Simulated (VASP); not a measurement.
A run of VASP 6.6.1 is set up as follows.

File POSCAR:

```
LiTlTe2
1.0
    4.4137198456      0.0000000000      0.0000000000
   -2.2068599228      3.8223935114      0.0000000000
    0.0000000000      0.0000000000      7.4661666551
Li Tl Te
1 1 2
Direct
    0.3333333333      0.6666666667     -0.0319262250
    0.6666666667      0.3333333333      0.5350910546
    0.3333333333      0.6666666667      0.3465467463
    0.6666666667      0.3333333333      0.9002884242
```

Contents of INCAR.step1:

```
ALGO = Normal
EDIFF = 1E-4
ENCUT = 520
GGA = PE
ISMEAR = -1
LASPH = True
LCHARG = False
LREAL = False
LWAVE = True
NBANDS = 22
NELM = 100
PREC = Accurate
SIGMA = 0.02
```

Contents of INCAR.step2:

```
ALGO = Normal
EDIFF = 1E-6
ENCUT = 520
ISIF = 2
ISMEAR = -1
ISTART = 1
LASPH = True
LCHARG = False
LMIXTAU = True
LREAL = False
LWAVE = False
METAGGA = R2SCAN
NBANDS = 22
NELM = 100
PREC = Accurate
SIGMA = 0.02
```

Contents of KPOINTS:

```
k-points
0
Gamma
  6 6 4
```

Potentials or basis: VASP PAW PBE potentials, release 64 (Li_sv, Tl_d, Te).

Command:

```sh
$ cat potpaw_PBE.64/Li_sv/POTCAR potpaw_PBE.64/Tl_d/POTCAR potpaw_PBE.64/Te/POTCAR > POTCAR
$ cp INCAR.step1 INCAR
$ mpirun -np 1 vasp_std > vasp.out
$ cp INCAR.step2 INCAR
$ mpirun -np 1 vasp_std > vasp.out
```

Question: Predict the largest force.

Answer: 0.033 eV/Å.

Question: Estimate the band gap on the k mesh.

Answer: None (metal or under the smearing width).

Forces on the atoms (eV/Å):
```
Li   0.000  0.000  0.033
Tl   0.000  0.000 -0.007
Te   0.000  0.000 -0.024
Te   0.000  0.000 -0.002
```

Caveat: the PAW data sets were made with another functional, which shifts forces and pressure a little. The run has no spin-orbit coupling, so splittings on Te, Tl are missing.

Cost: the r2SCAN single point behind this (4 atoms in its input) took 3.7 min of wall time on one MPI rank of AMD EPYC 9R45 (Zen 5). The host was shared with other jobs.
